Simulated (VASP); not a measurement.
These are MS2 meta-GGA, VASP's PBE PAW potentials (set 64) (plane waves; VASP) values and carry that method's errors.

A VASP calculation is set up with these files.

KPOINTS:
```
K-points
0
G
 8 8 11
```

INCAR:
```
! general
SYSTEM  = IrO2
PREC    = Accurate
ENCUT   = 520
LREAL   = .FALSE.
LASPH   = .TRUE.

! electronic loop
EDIFF   = 1E-7
NELM    = 100
ALGO    = Normal
LMAXMIX = 6
LMIXTAU = .TRUE.

! smearing
ISMEAR  = -5

! functional
METAGGA = MS2

! ions
ISIF    = 2

! output
LWAVE   = .FALSE.
LCHARG  = .FALSE.
LORBIT  = 11
NEDOS   = 601

! other
LEFG    = .TRUE.
```

POSCAR:
```
IrO2
4.4939320
  1.0000001017   0.0000000000   0.0000000000
  0.0000000000   1.0000001017   0.0000000000
  0.0000000000   0.0000000000   0.7062279801
Ir O
2 4
direct
  1.0000000000   1.0000000000   1.0000000000
  0.5000000000   0.5000000000   0.5000000000
  0.3088370948   0.3088370948   0.0000000000
  0.8088370948   0.1911629052   0.5000000000
  0.1911629052   0.8088370948   0.5000000000
  0.6911629052   0.6911629052   1.0000000000
```

**KPOINTS_OPT**
```
k-points along high-symmetry lines
6
Line-mode
Reciprocal
  0.000000   0.000000   0.000000 ! GAMMA
  0.000000   0.500000   0.000000 ! X

  0.000000   0.500000   0.000000 ! X
  0.500000   0.500000   0.000000 ! M

  0.500000   0.500000   0.000000 ! M
  0.000000   0.000000   0.000000 ! GAMMA

  0.000000   0.000000   0.000000 ! GAMMA
  0.000000   0.000000   0.500000 ! Z

  0.000000   0.000000   0.500000 ! Z
  0.000000   0.500000   0.500000 ! R

  0.000000   0.500000   0.500000 ! R
  0.500000   0.500000   0.500000 ! A

  0.500000   0.500000   0.500000 ! A
  0.000000   0.000000   0.500000 ! Z

  0.000000   0.500000   0.000000 ! X
  0.000000   0.500000   0.500000 ! R

  0.500000   0.500000   0.000000 ! M
  0.500000   0.500000   0.500000 ! A
```

POTCAR, in this order: Ir O (PBE.64 set). Program: vasp_std.

Unless said otherwise, spin-orbit coupling is left out, though it shifts the bands of the heavy elements here.

Problem. What does the run give for the energy per atom (σ→0), band gap (over mesh and band path)?

Solution. 
| Property | Value |
|---|---|
| energy per atom (σ→0) | -2.578 eV/atom |
| band gap (over mesh and band path) | none (metal, semimetal or under 0.01 eV) |

### OSZICAR
```
...
DAV:  19    -0.154664735369E+02    0.32853E-03   -0.19300E-03  6757   0.452E-01    0.116E-01
DAV:  20    -0.154664852375E+02   -0.11701E-04   -0.13104E-04  7052   0.107E-01    0.589E-02
DAV:  21    -0.154664791491E+02    0.60884E-05   -0.49168E-05  6782   0.788E-02    0.197E-02
DAV:  22    -0.154664815803E+02   -0.24312E-05   -0.88535E-06  6739   0.282E-02    0.659E-03
DAV:  23    -0.154664821178E+02   -0.53749E-06   -0.16024E-06  6936   0.145E-02    0.205E-03
DAV:  24    -0.154664821766E+02   -0.58875E-07   -0.11973E-07  2618   0.447E-03
   1 F= -.15466482E+02 E0= -.15466482E+02  d E =0.000000E+00
       N       E                     dE             ncg
```

The compound is IrO2 in the rutile structure. It was relaxed first.
